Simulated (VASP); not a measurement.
A run of VASP 6.6.1:

INCAR

```
PREC = Accurate
ENCUT = 520
EDIFF = 1E-6
ISMEAR = 0
SIGMA = 0.05
LREAL = F
LASPH = T
NELM = 60
ALGO = Normal
ISIF = 2
LWAVE = F
LCHARG = F
ISPIN = 2
MAGMOM = 0.5 0 0
LORBIT = 11
LMAXMIX = 4
METAGGA = R2SCAN
LMIXTAU = T
```

The input KPOINTS:

```
Automatic mesh
0
Gamma
  6 6 4
```

The input POSCAR:

```
PdS2
1.0
    3.5140515100      0.0000000000      0.0000000000
   -1.7570257500      3.0432578800      0.0000000000
    0.0000000000      0.0000000000      5.6688944100
Pd S
1 2
Direct
    0.0000000000      0.0000000000      0.0000000000
    0.3333333333      0.6666666667      0.2520000000
    0.6666666667      0.3333333333      0.7480000000
```

Potentials or basis: VASP PAW PBE potentials, release 64 (Pd, S).

Launch:

```console
$ cat potpaw_PBE.64/Pd/POTCAR potpaw_PBE.64/S/POTCAR > POTCAR
$ mpirun -np 1 vasp_std > vasp.out
```

Hardware: 1 thread of Intel(R) Xeon(R) Platinum 8488C (Sapphire Rapids), on a shared host.

Problem. How long does it take, and how much memory?

Solution. It took 110 s on 1 thread of Intel(R) Xeon(R) Platinum 8488C (Sapphire Rapids), on a shared host, peak memory 0.23 GiB. Counts: scf iterations 15, k points 24.
